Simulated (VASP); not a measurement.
A convergence study with VASP on TlBr (CsCl type): one setting is varied, all else stays as given below, so the limit is that of these other settings. The cell's lengths are 1 % over those of the tabulated start and one atom is moved, so it is off equilibrium.

```
TlBr
1.0
    4.02990     0.00000     0.00000
    0.00000     4.02990     0.00000
    0.00000     0.00000     4.02990
Tl Br
1 1
Direct
  0.00000   0.00000   0.00000
  0.51504   0.50000   0.50000
```

These are PBE GGA, VASP's PBE PAW potentials (set 64) (plane waves; VASP) values and carry that method's errors. The tightest run used: 1000 eV cut-off, 7×7×7 Γ-centred mesh, Gaussian smearing of 0.050 eV, potentials Tl_d Br.

Gaps are read on the run's mesh, which can miss a band edge.

```tsv
setting	E (eV/atom)	pressure (GPa)	gap on the mesh (eV)	plane waves
ENCUT = 150	-2.1327	-80.64	2.415	283
ENCUT = 200	-2.7294	-9.61	2.354	441
ENCUT = 250	-2.7740	0.08	2.349	600
```

Question: These are the cheaper rows. Estimate the results at ENCUT = 1000, and how far the last row shown lies from them.

Answer: 
| quantity | tightest run | last row shown is off by |
|---|---|---|
| E (eV/atom) | -2.7720 | -0.0020 |
| pressure (GPa) | 0.36 | -0.28 |
| gap on the mesh (eV) | 2.350 | -0.001 |

Left out are rungs that failed or repeat a setting and relaxations that didn't move; long series are thinned to 24 rows.

The compound is TlBr in the CsCl type structure. The cell was not relaxed at this level, it is distorted from the ideal structure.
